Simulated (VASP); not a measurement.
Data:

```
AlNi3
1.0
    3.49343     0.00000     0.00000
    0.00000     3.49343     0.00000
    0.00000     0.00000     3.49343
Al Ni
1 3
Cartesian
  0.00000   0.00000   0.00000
  0.00000   1.74671   1.74671
  1.74671   0.00000   1.74671
  1.74671   1.74671   0.00000
```
Starting moments (μB, in the order of the record's atoms Al Ni Ni Ni): 0.0 0.2 0.2 0.2.

Calculation: vdW-DF-cx, VASP's PBE PAW potentials (set 64) (plane waves; VASP). Run with 520 eV cut-off, 9×9×9 Γ-centred mesh, first-order Methfessel-Paxton smearing of 0.10 eV, potentials Al Ni.

Q: The job: Ni₃Al (L1_2), 4 atoms, vdW-DF-cx, static run, 520 eV, 9×9×9 Γ-centred mesh. Roughly how much core time does it take on a busy server core?

A: About 4 core-minutes (one run on a shared machine, a rough figure). It had 35 irreducible k-points, 20 bands, up to 1189 plane waves and 21 electronic steps.

The compound is Ni3Al in the L1_2 structure. This cell is one point of a volume scan, at 0.97 of the reference volume.
